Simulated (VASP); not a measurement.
Computed with vdW-DF-cx, VASP's PBE PAW potentials (set 64) (plane waves; VASP).

VASP input:

**POSCAR**
```
Ag2O
1
    4.7055778966    -0.0000000000     0.0000000000
   -0.0000000000     4.7055778966    -0.0000000000
    0.0000000000    -0.0000000000     4.7055778966
Ag O
4 2
Direct
  0.7500000000   0.2500000000   0.7500000000
  0.2500000000   0.7500000000   0.7500000000
  0.7500000000   0.7500000000   0.2500000000
  0.2500000000   0.2500000000   0.2500000000
  0.0000000000   0.0000000000   0.0000000000
  0.5000000000   0.5000000000   0.5000000000
```

INCAR:
```
# general
SYSTEM    =  Ag2O
PREC      =  Accurate
ENCUT     =  520
LREAL     =  F
LASPH     =  T

# electronic loop
EDIFF     =  1E-6
NELM      =  100
ALGO      =  Normal
LMAXMIX   =  4

# smearing
ISMEAR    =  1
SIGMA     =  0.1

# functional
GGA       =  CX
LUSE_VDW  =  T
AGGAC     =  0.0

# ions
IBRION    =  2
NSW       =  60
ISIF      =  3
EDIFFG    =  -0.02

# output
LWAVE     =  F
LCHARG    =  F
```

**KPOINTS**
```
Automatic mesh
0
Gamma
6 6 6
0 0 0
```

POTCAR, in this order: Ag O (PBE.64 set). Program: vasp_std.

What VASP printed:

**OUTCAR**
```
 ion  position               nearest neighbor table
   1  0.750  0.250  0.750-   5 2.04   6 2.04   4 3.33   2 3.33   3 3.33   3 3.33   4 3.33   2 3.33
                             3 3.33   3 3.33   2 3.33   4 3.33   4 3.33   2 3.33
   2  0.250  0.750  0.750-   5 2.04   6 2.04   4 3.33   1 3.33   3 3.33   3 3.33   4 3.33   1 3.33
                             4 3.33   4 3.33   1 3.33   3 3.33   3 3.33   1 3.33
   3  0.750  0.750  0.250-   5 2.04   6 2.04   4 3.33   1 3.33   2 3.33   1 3.33   2 3.33   1 3.33
                             4 3.33   1 3.33   2 3.33   4 3.33   2 3.33   4 3.33
   4  0.250  0.250  0.250-   5 2.04   6 2.04   3 3.33   1 3.33   2 3.33   1 3.33   2 3.33   2 3.33
                             3 3.33   2 3.33   1 3.33   3 3.33   1 3.33   3 3.33
   5  0.000  0.000  0.000-   1 2.04   2 2.04   3 2.04   4 2.04
   6  0.500  0.500  0.500-   1 2.04   2 2.04   3 2.04   4 2.04
  LATTYP: Found a simple cubic cell.
 ALAT       =     4.7055778966
 Subroutine PRICEL returns:
 Original cell was already a primitive cell.
 Subroutine GETGRP returns: Found 48 space group operations
The static configuration has the point symmetry T_d .
 The point group associated with its full space group is O_h .
The dynamic configuration has the point symmetry T_d .
 Subroutine INISYM returns: Found 48 space group operations
 Subroutine IBZKPT returns following result:
 Found     20 irreducible k-points:

 Following reciprocal coordinates:
            Coordinates               Weight
  0.000000  0.000000  0.000000      1.000000
  0.166667  0.000000  0.000000      6.000000
  0.333333  0.000000  0.000000      6.000000
  0.500000  0.000000  0.000000      3.000000
  0.166667  0.166667  0.000000     12.000000
  0.333333  0.166667  0.000000     24.000000
  0.500000  0.166667  0.000000     12.000000
  0.333333  0.333333  0.000000     12.000000
  0.500000  0.333333  0.000000     12.000000
  0.500000  0.500000  0.000000      3.000000
  0.166667  0.166667  0.166667      8.000000
  0.333333  0.166667  0.166667     24.000000
  0.500000  0.166667  0.166667     12.000000
  0.333333  0.333333  0.166667     24.000000
  0.500000  0.333333  0.166667     24.000000
...
```

### OSZICAR
```
       N       E                     dE             d eps       ncg     rms          rms(c)
DAV:   1     0.409016833967E+03    0.40902E+03   -0.29035E+04  1320   0.164E+03
DAV:   2     0.127798713964E+02   -0.39624E+03   -0.38374E+03  1451   0.367E+02
DAV:   3    -0.100843303853E+02   -0.22864E+02   -0.22587E+02  1530   0.869E+01
DAV:   4    -0.103727589023E+02   -0.28843E+00   -0.28803E+00  1377   0.104E+01
DAV:   5    -0.103757364914E+02   -0.29776E-02   -0.29766E-02  1571   0.102E+00    0.219E+01
DAV:   6    -0.664498508845E+01    0.37308E+01   -0.23861E+01  1611   0.373E+01    0.128E+01
DAV:   7    -0.639711397312E+01    0.24787E+00   -0.22173E+00  1442   0.123E+01    0.925E+00
DAV:   8    -0.650488931698E+01   -0.10778E+00   -0.15434E+00  1412   0.667E+00    0.409E+00
DAV:   9    -0.637490817534E+01    0.12998E+00   -0.38414E-01  1680   0.395E+00    0.102E+00
DAV:  10    -0.637250654879E+01    0.24016E-02   -0.48823E-02  1344   0.123E+00    0.168E-01
DAV:  11    -0.637264009618E+01   -0.13355E-03   -0.64093E-04  1536   0.155E-01    0.132E-01
DAV:  12    -0.637266615504E+01   -0.26059E-04   -0.10408E-04  1367   0.772E-02    0.437E-02
DAV:  13    -0.637265183592E+01    0.14319E-04   -0.93233E-05  1804   0.733E-02    0.106E-02
DAV:  14    -0.637265232929E+01   -0.49337E-06   -0.85277E-06  1299   0.196E-02
   1 F= -.63726523E+01 E0= -.63728181E+01  d E =-.637265E+01
       N       E                     dE             d eps       ncg     rms          rms(c)
DAV:   1    -0.650993195465E+01   -0.13728E+00   -0.22599E+00  1412   0.117E+01    0.260E+00
DAV:   2    -0.637879739238E+01    0.13113E+00   -0.57609E-01  1517   0.507E+00    0.105E+00
DAV:   3    -0.637614898486E+01    0.26484E-02   -0.89873E-03  1628   0.845E-01    0.708E-01
DAV:   4    -0.637540901552E+01    0.73997E-03   -0.17153E-03  1387   0.301E-01    0.289E-01
DAV:   5    -0.637520156689E+01    0.20745E-03   -0.27360E-04  1436   0.161E-01    0.196E-02
DAV:   6    -0.637520501241E+01   -0.34455E-05   -0.93244E-05  1492   0.542E-02    0.177E-02
DAV:   7    -0.637520362419E+01    0.13882E-05   -0.10195E-05  1257   0.177E-02    0.392E-03
DAV:   8    -0.637520350269E+01    0.12150E-06   -0.76821E-07   674   0.584E-03
   2 F= -.63752035E+01 E0= -.63753609E+01  d E =-.255117E-02
       N       E                     dE             d eps       ncg     rms          rms(c)
DAV:   1    -0.638295978358E+01   -0.77562E-02   -0.12464E-01  1419   0.275E+00    0.603E-01
DAV:   2    -0.637565111522E+01    0.73087E-02   -0.32490E-02  1526   0.121E+00    0.236E-01
DAV:   3    -0.637552613764E+01    0.12498E-03   -0.42816E-04  1564   0.180E-01    0.157E-01
DAV:   4    -0.637549361791E+01    0.32520E-04   -0.86799E-05  1386   0.669E-02    0.574E-02
DAV:   5    -0.637548987461E+01    0.37433E-05   -0.12557E-05  1475   0.350E-02    0.368E-03
DAV:   6    -0.637548997461E+01   -0.10001E-06   -0.36029E-06  1298   0.106E-02
   3 F= -.63754900E+01 E0= -.63756492E+01  d E =-.283765E-02
```

**OUTCAR**
```
------------------------ aborting loop because EDIFF is reached ----------------------------------------
  FORCE on cell =-STRESS in cart. coord.  units (eV):
  Direction    XX          YY          ZZ          XY          YZ          ZX
  --------------------------------------------------------------------------------------
  Total       -0.0151366     -0.0151366     -0.0151366      0.0000000      0.0000000      0.0000000
  in kB       -0.2304098     -0.2304098     -0.2304098      0.0000000      0.0000000      0.0000000
  external PRESSURE =      -0.2304098 kB  Pullay stress =       0.0000000 kB
  volume of cell :      105.25
      direct lattice vectors                 reciprocal lattice vectors
     4.721496324 -0.000000000  0.000000000     0.211797263 -0.000000000 -0.000000000
     0.000000000  4.721496324 -0.000000000     0.000000000  0.211797263  0.000000000
     0.000000000 -0.000000000  4.721496324    -0.000000000  0.000000000  0.211797263
  FREE ENERGIE OF THE ION-ELECTRON SYSTEM (eV)
  ---------------------------------------------------
  free  energy   TOTEN  =        -6.3754899746 eV

  energy  without entropy=       -6.3759676526  energy(sigma->0) =       -6.37564920

 reached required accuracy - stopping structural energy minimisation
```
(Selected blocks of OUTCAR.)

### CONTCAR
```
Ag2O
   1.00000000000000
     4.7214963239521381   -0.0000000000000000    0.0000000000000000
     0.0000000000000000    4.7214963239521381   -0.0000000000000000
     0.0000000000000000   -0.0000000000000000    4.7214963239521381
  Ag              O
     4     2
Direct
     0.7500000000000000    0.2500000000000000    0.7500000000000000
     0.2500000000000000    0.7500000000000000    0.7500000000000000
     0.7500000000000000    0.7500000000000000    0.2500000000000000
     0.2500000000000000    0.2500000000000000    0.2500000000000000
     0.0000000000000000    0.0000000000000000    0.0000000000000000
     0.5000000000000000    0.5000000000000000    0.5000000000000000
```

The compound is Ag2O in the cuprite structure. This run relaxes it. Symmetry was kept, so distortions that lower it aren't found. The start is the result of an earlier pass.
